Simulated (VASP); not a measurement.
```
CELL_PARAMETERS angstrom
      1.70500    -2.95315     0.00000
      1.70500     2.95315     0.00000
      0.00000     0.00000     5.70000
ATOMIC_POSITIONS crystal
  Ti 0.00000 0.00000 0.00000
  S  0.33333 0.66667 0.25000
  S  0.66667 0.33333 0.75000
```
Cell charge -0.1.

Calculation: PBE GGA, VASP's PBE PAW potentials (set 64) (plane waves; VASP). Settings: NELECT = 24.1, 400 eV cut-off, 9×9×5 Γ-centred mesh, Gaussian smearing of 0.050 eV, potentials Ti_sv S.

The cell is charged, with a uniform compensating background.

**Question.** Give the stress tensor in GPa (positive for a compressed cell).

**Answer.** 
```
2.77  0.00  0.00
0.00  2.77  0.00
0.00  0.00  4.34
```
The pressure is its mean diagonal, 3.29 GPa.

The compound is TiS2 in the 1T layered structure. The cell was not relaxed at this level. The run is one of a series of settings (ISMEAR = 0, NELECT = 24.1, SIGMA = 0.05 against the base run), some of them coarse on purpose.
